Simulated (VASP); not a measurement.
# TiBr3 (Pm-3m) in VASP: a series of runs, part 2 of 2

VASP 6.6.1. The steps go on from the part before.

**3. Single point, PBEsol, collinear spin (31.30 Å³/atom)**

This run uses another cell than the first one, of 31.30 Å³/atom.

INCAR reads:

```
SYSTEM = TiBr3
PREC = Accurate ; ENCUT = 520
EDIFF = 1E-6 ; ISMEAR = 0
SIGMA = 0.05 ; LREAL = .FALSE.
LASPH = .TRUE. ; NELM = 150
ALGO = Normal ; ISIF = 2
LWAVE = .FALSE. ; LCHARG = .FALSE.
ISPIN = 2 ; MAGMOM = 0.44 0 0 0
LORBIT = 11 ; LMAXMIX = 4
GGA = PS ; NBANDS = 28
```

KPOINTS reads:

```
regular mesh
0
G
  6 6 6
  0 0 0
```

POSCAR reads:

```
TiBr3
1.0
    5.0027218565      0.0000000000      0.0000000000
    0.0000000000      5.0027218565      0.0000000000
    0.0000000000      0.0000000000      5.0027218565
Ti Br
1 3
Direct
    0.0000000000      0.0000000000      0.0000000000
    0.5000000000      0.0000000000      0.0000000000
    0.0000000000      0.0000000000      0.5000000000
    0.0000000000      0.5000000000      0.0000000000
```

Potentials or basis: VASP PAW PBE potentials, release 64 (Ti_sv, Br).

Command:

```sh
$ cat potpaw_PBE.64/Ti_sv/POTCAR potpaw_PBE.64/Br/POTCAR > POTCAR
$ mpirun -np 1 vasp_std > vasp.out
```

OUTCAR:

```text
SYSTEM = TiBr3
   PREC = Accurate
   ENCUT = 520
   EDIFF = 1E-6
   ISMEAR = 0
   LREAL = .FALSE.
   LASPH = .TRUE.
   NELM = 150
   ISIF = 2
   ISPIN = 2
   LORBIT = 11
   GGA = PS

 ion  position               nearest neighbor table
   1  0.000  0.000  0.000-   2 2.50   3 2.50   4 2.50   3 2.50   4 2.50   2 2.50
   2  0.500  0.000  0.000-   1 2.50   1 2.50
   3  0.000  0.000  0.500-   1 2.50   1 2.50
   4  0.000  0.500  0.000-   1 2.50   1 2.50

  LATTYP: Found a simple cubic cell.
 ALAT       =     5.0027218565

  Lattice vectors:

 A1 = (   5.0027218565,   0.0000000000,   0.0000000000)
 A2 = (   0.0000000000,   5.0027218565,   0.0000000000)
 A3 = (   0.0000000000,   0.0000000000,   5.0027218565)

Analysis of symmetry for initial positions (statically):
=====================================================================
 Subroutine PRICEL returns:
 Original cell was already a primitive cell.

 Routine SETGRP: Setting up the symmetry group for a
 simple cubic supercell.

 Subroutine GETGRP returns: Found 48 space group operations
 (whereof 48 operations were pure point group operations)
 out of a pool of 48 trial point group operations.

The static configuration has the point symmetry O_h .

Analysis of symmetry for dynamics (positions and initial velocities):
=====================================================================
 Subroutine PRICEL returns:
 Original cell was already a primitive cell.

 Routine SETGRP: Setting up the symmetry group for a
 simple cubic supercell.

 Subroutine GETGRP returns: Found 48 space group operations
 (whereof 48 operations were pure point group operations)
 out of a pool of 48 trial point group operations.

The dynamic configuration has the point symmetry O_h .

Analysis of structural, dynamic, and magnetic symmetry:
[... 154 lines left out ...]
  ---------------------------------------------------
  free energy    TOTEN  =       -17.96008259 eV

  energy without entropy =      -17.95554403  energy(sigma->0) =      -17.95781331

 E-fermi :   1.9411     XC(G=0):  -8.0094

 val. band max:        1.9331194423   @ k =   0.1667   0.0000   0.0000
 cond. band min:       1.9447578573   @ k =   0.3333   0.1667   0.0000
 fundamental gap:      0.0116384150
 Fermi energy:         1.9410733229

 spin component 1

 k-point     1 :       0.0000    0.0000    0.0000
  band No.  band energies     occupation
      1     -56.3253      1.00000
      2     -32.6985      1.00000
      3     -32.6985      1.00000
      4     -32.6985      1.00000
      5     -14.3679      1.00000
      6     -13.4305      1.00000
[... 609 lines left out ...]
     27      11.1927      0.00000
     28      11.1927      0.00000
 Fermi energy:         1.9410733229

 spin component 2

 k-point     1 :       0.0000    0.0000    0.0000
  band No.  band energies     occupation
      1     -55.9066      1.00000
      2     -32.2806      1.00000
      3     -32.2806      1.00000
      4     -32.2806      1.00000
      5     -14.3592      1.00000
      6     -13.4311      1.00000
[... 609 lines left out ...]
     27      11.2191      0.00000
     28      11.2191      0.00000

------------------------ aborting loop because EDIFF is reached ----------------------------------------

  FORCE on cell =-STRESS in cart. coord.  units (eV):
  Direction    XX          YY          ZZ          XY          YZ          ZX
  --------------------------------------------------------------------------------------
  -------------------------------------------------------------------------------------
  Total        0.7764281      0.7764281      0.7764281      0.0000000     -0.0000000      0.0000000
  in kB        9.9355694      9.9355694      9.9355694      0.0000000     -0.0000000      0.0000000
  external PRESSURE =       9.9355694 kB  Pullay stress =       0.0000000 kB

 VOLUME and BASIS-vectors are now :
 -----------------------------------------------------------------------------
  energy-cutoff  :      520.00
  volume of cell :      125.20
      direct lattice vectors                 reciprocal lattice vectors
     5.002721857  0.000000000  0.000000000     0.199891185  0.000000000  0.000000000
     0.000000000  5.002721857  0.000000000     0.000000000  0.199891185  0.000000000
     0.000000000  0.000000000  5.002721857     0.000000000  0.000000000  0.199891185

 POSITION                                       TOTAL-FORCE (eV/Angst)
 -----------------------------------------------------------------------------------
      0.00000      0.00000      0.00000         0.000000      0.000000      0.000000
      2.50136      0.00000      0.00000         0.000000      0.000000      0.000000
      0.00000      0.00000      2.50136         0.000000      0.000000      0.000000
      0.00000      2.50136      0.00000         0.000000      0.000000      0.000000
 -----------------------------------------------------------------------------------
    total drift:                                0.000000     -0.000000     -0.000000

  FREE ENERGIE OF THE ION-ELECTRON SYSTEM (eV)
  ---------------------------------------------------
  free  energy   TOTEN  =       -17.9600825896 eV

  energy  without entropy=      -17.9555440296  energy(sigma->0) =      -17.95781331

 total charge

# of ion       s       p       d       tot
------------------------------------------
    1        2.153   6.124   1.885  10.161
    2        1.599   3.267   0.021   4.887
    3        1.599   3.267   0.021   4.887
    4        1.599   3.267   0.021   4.887
--------------------------------------------------
tot          6.950  15.924   1.949  24.823

 magnetization (x)

# of ion       s       p       d       tot
------------------------------------------
    1        0.003   0.003   0.419   0.425
    2       -0.001  -0.009   0.004  -0.006
    3       -0.001  -0.009   0.004  -0.006
    4       -0.001  -0.009   0.004  -0.006
--------------------------------------------------
tot          0.002  -0.023   0.430   0.409
```

OSZICAR:

```text
N       E                     dE             d eps       ncg     rms          rms(c)
DAV:   1     0.299971043432E+03    0.29997E+03   -0.13887E+04  2240   0.105E+03
DAV:   2     0.957204717172E+01   -0.29040E+03   -0.27198E+03  2628   0.273E+02
DAV:   3    -0.192117572317E+02   -0.28784E+02   -0.28419E+02  3084   0.915E+01
DAV:   4    -0.203482684039E+02   -0.11365E+01   -0.11316E+01  3156   0.168E+01
DAV:   5    -0.203797402808E+02   -0.31472E-01   -0.31459E-01  2956   0.257E+00    0.113E+01
DAV:   6    -0.180213653342E+02    0.23584E+01   -0.62061E+00  2872   0.247E+01    0.425E+00
DAV:   7    -0.179757066135E+02    0.45659E-01   -0.10153E+00  2592   0.961E+00    0.292E+00
DAV:   8    -0.179988003325E+02   -0.23094E-01   -0.15381E-01  2912   0.465E+00    0.152E+00
DAV:   9    -0.179583849840E+02    0.40415E-01   -0.48647E-02  2704   0.289E+00    0.298E-01
DAV:  10    -0.179599671745E+02   -0.15822E-02   -0.50426E-03  2816   0.394E-01    0.205E-01
DAV:  11    -0.179601345601E+02   -0.16739E-03   -0.21408E-04  2560   0.793E-02    0.148E-01
DAV:  12    -0.179600310501E+02    0.10351E-03   -0.26460E-04  2592   0.181E-01    0.375E-02
DAV:  13    -0.179600646221E+02   -0.33572E-04   -0.59975E-05  2496   0.452E-02    0.133E-02
DAV:  14    -0.179600772689E+02   -0.12647E-04   -0.50694E-06  2560   0.143E-02    0.100E-02
DAV:  15    -0.179600822348E+02   -0.49659E-05   -0.61732E-06  2392   0.240E-02    0.358E-03
DAV:  16    -0.179600825896E+02   -0.35486E-06   -0.45811E-07  1932   0.528E-03
   1 F= -.17960083E+02 E0= -.17957813E+02  d E =-.453856E-02  mag=     0.5000
```

stdout:

```text
POSCAR found type information on POSCAR TiBr
 POSCAR found :  2 types and       4 ions
 scaLAPACK will be used
 -----------------------------------------------------------------------------
|                                                                             |
|                                                                             |
|     You enforced a specific xc type in the INCAR file but a different       |
|     I HOPE YOU KNOW WHAT YOU ARE DOING!                                     |
|                                                                             |
 -----------------------------------------------------------------------------

 LDA part: xc-table for (Slater+PW92), standard interpolation
 POSCAR, INCAR and KPOINTS ok, starting setup
 FFT: planning ... GRIDC
 FFT: planning ... GRID_SOFT
 FFT: planning ... GRID
 WAVECAR not read
 entering main loop
```

Wall time 4.4 min (1 thread of Intel Xeon 8259CL, shared host); peak memory 0.34 GiB.

What came out:

```yaml
Free_energy: -17.9601 eV
Pressure: 1.0 GPa
Net_moment: 0.50 μB per cell
Site_moments: Ti +0.42; Br -0.01 μB
Valence_electrons_inside_the_program's_atomic_spheres: Ti 10.16; Br 4.89
```

Caveat: a moment this small can come from the mesh or the smearing; the PAW data sets were made with another functional, which shifts forces and pressure a little; semilocal functionals often make such compounds metallic where correlation or magnetic order opens a gap, which also shifts bond lengths.
